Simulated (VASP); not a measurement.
Computed with PBE GGA, VASP's PBE PAW potentials (set 64) (plane waves; VASP).

VASP ran on this input.

**KPOINTS**
```
K-points
0
Gamma
 7 7 7
```

File POSCAR:
```
Mg2Sn
1
    0.0000000000     3.4118754983     3.4118754983
    3.4118754983    -0.0000000000     3.4118754983
    3.4118754983     3.4118754983    -0.0000000000
Mg Sn
2 1
Direct
  0.2500000000   0.2500000000   0.2500000000
  0.7500000000   0.7500000000   0.7500000000
  1.0000000000   1.0000000000   0.0000000000
```

INCAR:
```
# general
SYSTEM  = Mg2Sn
PREC    = Accurate
ENCUT   = 400   # plane-wave cut-off (eV)
LREAL   = .False.   # projection in real space or not
LASPH   = .True.   # aspherical one-centre terms

# electronic loop
EDIFF   = 1E-6
NELM    = 100   # most electronic steps
ALGO    = Normal
LMAXMIX = 4   # l cut-off of mixed one-centre charges

# smearing
ISMEAR  = 1   # Methfessel-Paxton
SIGMA   = 0.1

# functional
GGA     = PE

# ions
IBRION  = 2
NSW     = 60   # most ionic steps
ISIF    = 3   # ions, shape and volume
EDIFFG  = -0.02   # ionic stop

# output
LWAVE   = .False.
LCHARG  = .False.
```

POTCAR, in this order: Mg Sn_d (PBE.64 set). Program: vasp_std.

Output of the run:

OSZICAR:
```
       N       E                     dE             d eps       ncg     rms          rms(c)
DAV:   1     0.800999493925E+02    0.80100E+02   -0.75722E+03   520   0.116E+03
DAV:   2    -0.157347029740E+01   -0.81673E+02   -0.80495E+02   530   0.277E+02
DAV:   3    -0.756771831777E+01   -0.59942E+01   -0.59446E+01   670   0.776E+01
DAV:   4    -0.771528051966E+01   -0.14756E+00   -0.14752E+00   599   0.133E+01
DAV:   5    -0.772111550248E+01   -0.58350E-02   -0.58347E-02   707   0.233E+00    0.318E+00
DAV:   6    -0.748116068408E+01    0.23995E+00   -0.27855E-01   625   0.240E+00    0.178E+00
DAV:   7    -0.741939171513E+01    0.61769E-01   -0.21867E-01   640   0.311E+00    0.473E-01
DAV:   8    -0.742078052629E+01   -0.13888E-02   -0.16132E-02   610   0.171E+00    0.170E-01
DAV:   9    -0.742103123878E+01   -0.25071E-03   -0.17811E-03   655   0.517E-01    0.437E-02
DAV:  10    -0.742099224662E+01    0.38992E-04   -0.17607E-04   586   0.850E-02    0.173E-02
DAV:  11    -0.742100726280E+01   -0.15016E-04   -0.54929E-05   578   0.749E-02    0.135E-02
DAV:  12    -0.742100716711E+01    0.95690E-07   -0.36057E-06   637   0.200E-02
   1 F= -.74210072E+01 E0= -.74210554E+01  d E =-.742101E+01
       N       E                     dE             d eps       ncg     rms          rms(c)
DAV:   1    -0.742689484063E+01   -0.58876E-02   -0.11171E-01   645   0.553E+00    0.379E-01
DAV:   2    -0.742245459121E+01    0.44402E-02   -0.84913E-03   640   0.153E+00    0.169E-01
DAV:   3    -0.742157615880E+01    0.87843E-03   -0.22138E-03   650   0.750E-01    0.336E-02
DAV:   4    -0.742152294398E+01    0.53215E-04   -0.93787E-05   577   0.852E-02    0.958E-03
DAV:   5    -0.742151911630E+01    0.38277E-05   -0.54727E-06   742   0.179E-02    0.354E-03
DAV:   6    -0.742151938194E+01   -0.26564E-06   -0.20152E-06   300   0.232E-02
   2 F= -.74215194E+01 E0= -.74216114E+01  d E =-.512215E-03
```

File OUTCAR:
```
------------------------ aborting loop because EDIFF is reached ----------------------------------------
  FORCE on cell =-STRESS in cart. coord.  units (eV):
  Direction    XX          YY          ZZ          XY          YZ          ZX
  --------------------------------------------------------------------------------------
  Total       -0.0331210     -0.0331210     -0.0331210     -0.0000000     -0.0000000      0.0000000
  in kB       -0.6718755     -0.6718755     -0.6718755     -0.0000000     -0.0000000      0.0000000
  external PRESSURE =      -0.6718755 kB  Pullay stress =       0.0000000 kB
  volume of cell :       78.98
      direct lattice vectors                 reciprocal lattice vectors
     0.000000000  3.405375376  3.405375376    -0.146826692  0.146826692  0.146826692
     3.405375376  0.000000000  3.405375376     0.146826692 -0.146826692  0.146826692
     3.405375376  3.405375376  0.000000000     0.146826692  0.146826692 -0.146826692
  FREE ENERGIE OF THE ION-ELECTRON SYSTEM (eV)
  ---------------------------------------------------
  free  energy   TOTEN  =        -7.4215193819 eV

  energy  without entropy=       -7.4217955318  energy(sigma->0) =       -7.42161143

 reached required accuracy - stopping structural energy minimisation
```
(Selected blocks of OUTCAR.)

**CONTCAR**
```
Mg2Sn
   1.00000000000000
     0.0000000000000000    3.4053753759133811    3.4053753759133811
     3.4053753759133811    0.0000000000000000    3.4053753759133811
     3.4053753759133811    3.4053753759133811    0.0000000000000000
  Mg              Sn
     2     1
Direct
     0.2500000000000000    0.2500000000000000    0.2500000000000000
     0.7500000000000000    0.7500000000000000    0.7500000000000000
     1.0000000000000000    0.0000000000000000    0.0000000000000000
```

OUTCAR:
```
 val. band max:        3.9045978481   @ k =  -0.1429   0.1429   0.0000

 cond. band min:       3.9955326925   @ k =   0.4286   0.4286   0.0000


 Fermi energy:         3.9911539748

 k-point     1 :       0.0000    0.0000    0.0000
  band No.  band energies     occupation
      1     -16.8290      2.00000
      2     -16.8290      2.00000
      3     -16.8290      2.00000
      4     -16.7927      2.00000
      5     -16.7927      2.00000
      6      -4.8787      2.00000
      7       4.1315     -0.06330
      8       4.1315     -0.06330
      9       4.1315     -0.06330
     10       5.4241     -0.00000
     11       6.2401      0.00000
     12       6.2401      0.00000
     13       6.2401      0.00000

 k-point     2 :       0.1429    0.0000    0.0000
  band No.  band energies     occupation
      1     -16.8288      2.00000
      2     -16.8284      2.00000
      3     -16.8284      2.00000
      4     -16.7926      2.00000
      5     -16.7926      2.00000
      6      -4.7178      2.00000
      7       2.6099      2.00000
      8       3.8977      2.03395
      9       3.8977      2.03395
     10       5.5014     -0.00000
     11       6.5888      0.00000
     12       6.5888      0.00000
     13       7.1488      0.00000

 k-point     3 :       0.2857    0.0000    0.0000
  band No.  band energies     occupation
      1     -16.8285      2.00000
      2     -16.8271      2.00000
      3     -16.8271      2.00000
      4     -16.7923      2.00000
      5     -16.7923      2.00000
      6      -4.2734      2.00000
      7       0.8096      2.00000
      8       3.5420      2.00000
      9       3.5420      2.00000
     10       5.0036     -0.00000
     11       6.6677      0.00000
     12       6.6677      0.00000
     13       8.5200      0.00000

 k-point     4 :       0.4286    0.0000    0.0000
  band No.  band energies     occupation
      1     -16.8283      2.00000
      2     -16.8261      2.00000
      3     -16.8261      2.00000
...
```

Unless said otherwise, spin-orbit coupling is left out, though it shifts the bands of the heavy elements here.

The compound is Mg2Sn in the antifluorite structure. This run relaxes it. Symmetry was kept, so distortions that lower it aren't found. The start is the result of an earlier pass.
